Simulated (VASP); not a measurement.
Output of a VASP run:

File OUTCAR:
```
 ion  position               nearest neighbor table
   1  0.000  0.000  0.000-   2 3.15   3 3.15   3 3.15   2 3.15   3 3.15   2 3.15
   2  0.333  0.667  0.265-   1 3.15   1 3.15   1 3.15
   3  0.667  0.333  0.735-   1 3.15   1 3.15   1 3.15
  LATTYP: Found a hexagonal cell.
 ALAT       =     4.4451923241
 C/A-ratio  =     1.5497326152
 Subroutine PRICEL returns:
 Original cell was already a primitive cell.
 Subroutine GETGRP returns: Found 12 space group operations
The static configuration has the point symmetry D_3d.
The dynamic configuration has the point symmetry D_3d.
 Subroutine INISYM returns: Found 12 space group operations
 Subroutine IBZKPT returns following result:
 Found     17 irreducible k-points:

 Following reciprocal coordinates:
            Coordinates               Weight
  0.000000  0.000000  0.000000      1.000000
  0.166667  0.000000  0.000000      6.000000
  0.333333  0.000000  0.000000      6.000000
  0.500000  0.000000  0.000000      3.000000
  0.166667  0.166667  0.000000      6.000000
  0.333333  0.166667  0.000000     12.000000
  0.333333  0.333333  0.000000      2.000000
  0.000000  0.000000  0.333333      2.000000
  0.166667  0.000000  0.333333      6.000000
  0.000000  0.166667  0.333333      6.000000
  0.333333  0.000000  0.333333      6.000000
  0.000000  0.333333  0.333333      6.000000
  0.500000  0.000000  0.333333      6.000000
  0.166667  0.166667  0.333333     12.000000
  0.333333  0.166667  0.333333     12.000000
 -0.166667  0.500000  0.333333     12.000000
  0.333333  0.333333  0.333333      4.000000
   k-points           NKPTS =     17   k-points in BZ     NKDIM =     17   number of bands    NBANDS=     18
   number of dos      NEDOS =    301   number of ions     NIONS =      3
   total plane-waves  NPLWV =  69984
   dimension x,y,z NGX =    36 NGY =   36 NGZ =   54
   dimension x,y,z NGXF=    72 NGYF=   72 NGZF=  108
   ions per type =               1   2
   PREC   = accura    normal or accurate (medium, high low for compatibility)
   ISTART =      0    job   : 0-new  1-cont  2-samecut
   ICHARG =      2    charge: 1-file 2-atom 10-const
   ISPIN  =      1    spin polarized calculation?
   LNONCOLLINEAR =      F non collinear calculations
   LSORBIT =      F    spin-orbit coupling
   INIWAV =      1    electr: 0-lowe 1-rand  2-diag
   ENCUT  =  520.0 eV  38.22 Ry    6.18 a.u.   8.27  8.27 12.81*2*pi/ulx,y,z
   NELM   =    100;   NELMIN=  2; NELMDL= -5     # of ELM steps
   EDIFF  = 0.1E-06   stopping-criterion for ELM
   LREAL  =      F    real-space projection
   NLSPLINE    = F    spline interpolate recip. space projectors
   LMAXMIX     =    4 max onsite mixed and CHGCAR
   VOSKOWN=      0    Vosko Wilk Nusair interpolation
   EDIFFG = -.1E-01   stopping-criterion for IOM
   NSW    =     30    number of steps for IOM
   NBLOCK =      1;   KBLOCK =     30    inner block; outer block
   IBRION =      2    ionic relax: 0-MD 1-quasi-New 2-CG
   NFREE  =      1    steps in history (QN), initial steepest desc. (CG)
   ISIF   =      4    stress and relaxation
   ISYM   =      2    0-nonsym 1-usesym 2-fastsym
   TEIN   =    0.0    initial temperature
   TEBEG  =    0.0;   TEEND  =   0.0 temperature during run
   SMASS  =  -3.00    Nose mass-parameter (am)
   PSTRESS=    0.0 pullay stress
   NELECT =      28.0000    total number of electrons
   EFERMI =   0.00;   METHOD = LEGACY
   ISMEAR =     0;   SIGMA  =   0.05  broadening in eV -4-tet -1-fermi 0-gaus
   IALGO  =     38    algorithm
   LDIAG  =      T    sub-space diagonalisation (order eigenvalues)
   IMIX   =      4    mixing-type and parameters
     AMIX     =   0.40;   BMIX     =  1.00
     AMIX_MAG =   1.60;   BMIX_MAG =  1.00
     AMIN     =   0.10
   GGA     = PS    functional components
   VOSKOWN =     0    Vosko Wilk Nusair interpolation
   LHFCALC =     F    Hartree Fock is set to
   LHFONE  =     F    Hartree Fock one center treatment
   AEXX    =    0.0000 exact exchange contribution
...
```

**OSZICAR**
```
...
DAV:   7    -0.930198291588E+01   -0.55529E-08   -0.32850E-08   328   0.133E-03
   2 F= -.93019829E+01 E0= -.93019829E+01  d E =-.902097E-02
       N       E                     dE             d eps       ncg     rms          rms(c)
DAV:   1    -0.930258141527E+01   -0.59850E-03   -0.34607E+00   612   0.771E+00    0.676E-01
DAV:   2    -0.931589085019E+01   -0.13309E-01   -0.14782E-01   680   0.214E+00    0.237E-01
DAV:   3    -0.931568743680E+01    0.20341E-03   -0.25516E-03   714   0.365E-01    0.204E-01
DAV:   4    -0.931559148286E+01    0.95954E-04   -0.32797E-04   690   0.933E-02    0.947E-02
DAV:   5    -0.931557092411E+01    0.20559E-04   -0.78474E-05   800   0.519E-02    0.193E-02
DAV:   6    -0.931557096794E+01   -0.43835E-07   -0.14439E-05   692   0.209E-02    0.174E-02
DAV:   7    -0.931557098731E+01   -0.19365E-07   -0.40615E-07   686   0.428E-03
   3 F= -.93155710E+01 E0= -.93155710E+01  d E =-.226090E-01
       N       E                     dE             d eps       ncg     rms          rms(c)
DAV:   1    -0.931550237681E+01    0.68591E-04   -0.10603E-01   612   0.135E+00    0.117E-01
DAV:   2    -0.931588847426E+01   -0.38610E-03   -0.42979E-03   638   0.366E-01    0.404E-02
DAV:   3    -0.931588498596E+01    0.34883E-05   -0.89407E-05   744   0.707E-02    0.340E-02
DAV:   4    -0.931588147664E+01    0.35093E-05   -0.96634E-06   670   0.164E-02    0.157E-02
DAV:   5    -0.931588065755E+01    0.81909E-06   -0.22972E-06   748   0.832E-03    0.253E-03
DAV:   6    -0.931588051572E+01    0.14183E-06   -0.29818E-07   608   0.330E-03    0.267E-03
DAV:   7    -0.931588051274E+01    0.29827E-08   -0.11473E-08   320   0.851E-04
   4 F= -.93158805E+01 E0= -.93158805E+01  d E =-.229186E-01
       N       E                     dE             d eps       ncg     rms          rms(c)
DAV:   1    -0.931772840613E+01   -0.18479E-02   -0.95849E-02   614   0.221E+00    0.204E-01
DAV:   2    -0.931686212945E+01    0.86628E-03   -0.37967E-03   788   0.617E-01    0.120E-01
DAV:   3    -0.931637286791E+01    0.48926E-03   -0.65111E-04   772   0.288E-01    0.504E-02
DAV:   4    -0.931632075518E+01    0.52113E-04   -0.14522E-04   846   0.144E-01    0.116E-02
DAV:   5    -0.931632122295E+01   -0.46777E-06   -0.13542E-05   894   0.340E-02    0.589E-03
DAV:   6    -0.931632143873E+01   -0.21577E-06   -0.77527E-07   636   0.822E-03    0.228E-03
DAV:   7    -0.931632154012E+01   -0.10140E-06   -0.14833E-07   450   0.304E-03    0.775E-04
DAV:   8    -0.931632154128E+01   -0.11587E-08   -0.18296E-08   312   0.171E-03
   5 F= -.93163215E+01 E0= -.93163215E+01  d E =-.441029E-03
       N       E                     dE             d eps       ncg     rms          rms(c)
DAV:   1    -0.932411608053E+01   -0.77945E-02   -0.50244E-01   612   0.506E+00    0.466E-01
DAV:   2    -0.931959142839E+01    0.45247E-02   -0.19642E-02   694   0.132E+00    0.274E-01
DAV:   3    -0.931705916716E+01    0.25323E-02   -0.34469E-03   710   0.564E-01    0.116E-01
DAV:   4    -0.931677935122E+01    0.27982E-03   -0.67460E-04   842   0.308E-01    0.290E-02
DAV:   5    -0.931678194676E+01   -0.25955E-05   -0.73175E-05   868   0.765E-02    0.139E-02
DAV:   6    -0.931678294938E+01   -0.10026E-05   -0.37860E-06   652   0.176E-02    0.557E-03
DAV:   7    -0.931678355507E+01   -0.60570E-06   -0.92897E-07   674   0.730E-03    0.216E-03
DAV:   8    -0.931678357443E+01   -0.19360E-07   -0.46012E-08   354   0.248E-03
   6 F= -.93167836E+01 E0= -.93167836E+01  d E =-.903062E-03
```

### OUTCAR
```
------------------------ aborting loop because EDIFF is reached ----------------------------------------
  FORCE on cell =-STRESS in cart. coord.  units (eV):
  Direction    XX          YY          ZZ          XY          YZ          ZX
  --------------------------------------------------------------------------------------
  Total        0.6662719      0.6662719      0.6507600      0.0000000      0.0000000      0.0000000
  in kB        9.0553031      9.0553041      8.8444814      0.0000000      0.0000000      0.0000000
  external PRESSURE =       8.9850295 kB  Pullay stress =       0.0000000 kB
  volume of cell :      117.89
      direct lattice vectors                 reciprocal lattice vectors
     2.233277553 -3.868150401  0.000000000     0.223886189 -0.129260744 -0.000000000
     2.233277553  3.868150401 -0.000000000     0.223886189  0.129260744 -0.000000000
     0.000000000  0.000000000  6.823120088    -0.000000000  0.000000000  0.146560516
  FREE ENERGIE OF THE ION-ELECTRON SYSTEM (eV)
  ---------------------------------------------------
  free  energy   TOTEN  =        -9.3167835744 eV

  energy  without entropy=       -9.3167835744  energy(sigma->0) =       -9.31678357

 reached required accuracy - stopping structural energy minimisation
```
(Selected blocks of OUTCAR.)

POSCAR:
```
PbI2
1
    2.2225960957    -3.8496495157     0.0000000000
    2.2225960957     3.8496495157     0.0000000000
    0.0000000000     0.0000000000     6.8888595256
Pb I
1 2
Direct
  0.0000000000   1.0000000000   0.0000000000
  0.3333330000   0.6666670000   0.2654387276
  0.6666670000   0.3333330000   0.7345612724
```

Problem. Reconstruct the remaining input files.

Solution. One answer among several that fit: the input of the run itself, PBEsol GGA, plane waves, VASP's PBE PAW potentials (set 64).

**INCAR**
```
# general
SYSTEM  = PbI2
PREC    = Accurate
ENCUT   = 520   # plane-wave cut-off (eV)
LREAL   = .FALSE.   # projection in real space or not
LASPH   = .TRUE.   # aspherical one-centre terms

# electronic loop
EDIFF   = 1E-7   # SCF stop (eV)
NELM    = 100   # most electronic steps
ALGO    = Normal   # blocked Davidson
LMAXMIX = 4

# smearing
ISMEAR  = 0
SIGMA   = 0.05   # width (eV)

# functional
GGA     = PS   # PBEsol

# ions
IBRION  = 2   # conjugate gradients
NSW     = 30   # most ionic steps
ISIF    = 4
EDIFFG  = -0.01   # ionic stop

# output
LWAVE   = .FALSE.
LCHARG  = .FALSE.
```

KPOINTS:
```
K-points
0
Gamma
6 6 3
```

POTCAR, in this order: Pb_d I (PBE.64 set). Program: vasp_std.

Without a dispersion term in the relaxation, distances and binding between the weakly bound layers, chains or molecules are unreliable, and so is what depends on them.

The compound is PbI2 in the 1T layered structure. This cell is one point of a volume scan, at 0.94 of the reference volume. Symmetry was kept, so distortions that lower it aren't found.
